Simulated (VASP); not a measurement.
Consider the following.

```yaml
crystal:
  lattice:
    - [1.51551, -2.62494, 0.00000]
    - [1.51551, 2.62494, 0.00000]
    - [0.00000, 0.00000, 3.22816]
  atoms:
    - { symbol: Ti, position: [0.00000, 0.00000, 0.00000] }
    - { symbol: B, position: [0.33333, 0.66667, 0.50000] }
    - { symbol: B, position: [0.65017, 0.31684, 0.50000] }
```

Computed with PBE GGA, VASP's PBE PAW potentials (set 64) (plane waves; VASP). Settings: 600 eV cut-off, 10×10×10 Γ-centred mesh, first-order Methfessel-Paxton smearing of 0.10 eV, potentials Ti_sv B.

Problem. Which forces act on the atoms, in eV/Å?

Solution. 
```csv
atom,Fx,Fy,Fz
Ti1,-0.355,0.011,0.000
B2,-0.606,-0.054,0.000
B3,0.961,0.043,0.000
```

Problem. Give the stress tensor in GPa (positive for a compressed cell).

Solution. 
```
 0.87   0.90   0.00
 0.90   0.45   0.00
 0.00   0.00  -0.01
```
The pressure is its mean diagonal, 0.44 GPa.

The compound is TiB2 in the AlB2 type structure. This cell was strained or had an atom moved on purpose.
